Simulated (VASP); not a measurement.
```xyz
12
Lattice="5.6306 0.0000 0.0000 0.0000 5.6306 0.0000 0.0000 0.0000 5.6306" Properties=species:S:1:pos:R:3 pbc="T T T"
Ru     0.0725     2.7586     2.8327
Ru     2.8784     2.8731     0.0168
Ru     2.7857    -0.0548     2.8684
Ru     0.0294     0.0312     0.0563
S      2.1228     0.5547     5.0794
S      3.4264     5.0314     0.5604
S      0.6689     5.0762     2.1894
S      5.1024     0.6497     3.4465
S      4.8657     2.1802     0.6201
S      0.6346     3.3444     4.9183
S      3.4441     3.5771     3.3824
S      2.1221     2.1310     2.1823
```

Method: PBE GGA, VASP's PBE PAW potentials (set 64) (plane waves; VASP 6.6.1). Settings: 300 eV cut-off, 3×3×3 Γ-centred mesh, Gaussian smearing of 0.010 eV, potentials Ru_pv S.

At this cut-off the stress carries a Pulay error, which pulls relaxed volumes low.

Task: Which forces act on the atoms, in eV/Å?

Result: 
```csv
atom,Fx,Fy,Fz
Ru1,-1.819,1.546,-1.353
Ru2,-2.080,-1.191,-0.897
Ru3,0.704,2.301,-1.360
Ru4,-1.274,-0.721,-1.205
S5,0.804,1.439,-1.111
S6,0.696,-0.738,1.654
S7,-0.179,-1.667,0.024
S8,-1.327,-0.205,0.736
S9,2.365,-0.018,0.517
S10,0.436,1.229,1.487
S11,0.535,-2.611,1.394
S12,1.136,0.637,0.114
```

Task: Give the stress tensor in GPa (positive for a compressed cell).

Result: 
```
 5.87  -1.61   1.48
-1.61   4.64  -1.16
 1.48  -1.16   2.15
```
The pressure is its mean diagonal, 4.22 GPa.

The structure comes from a computed database's RuS2 entry; how it stands against other phases isn't given here. The cell was not relaxed at this level.
